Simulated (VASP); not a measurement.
Here is the system:

```yaml
crystal:
  lattice:
    - [0.00000, 2.16643, 2.16643]
    - [2.16643, 0.00000, 2.16643]
    - [2.16643, 2.16643, 0.00000]
  atoms:
    - { symbol: Nb, position: [0.00000, 0.00000, 0.00000] }
    - { symbol: N, position: [0.50000, 0.50000, 0.50000] }
```

Level of theory: PW91 GGA, VASP's PBE PAW potentials (set 64) (plane waves; VASP). Run with 520 eV cut-off, 14×14×14 Γ-centred mesh, first-order Methfessel-Paxton smearing of 0.10 eV, potentials Nb_sv N.

### Question
Give the stress tensor in GPa (positive for a compressed cell).

### Answer

```
21.86   0.00   0.00
 0.00  21.86   0.00
 0.00   0.00  21.86
```
The pressure is its mean diagonal, 21.86 GPa.

The compound is NbN in the rock salt structure, the cubic δ form, which competes with hexagonal ones. This cell is one point of a volume scan, at 0.94 of the reference volume. VASP warned that the highest band is occupied, so more bands are needed.
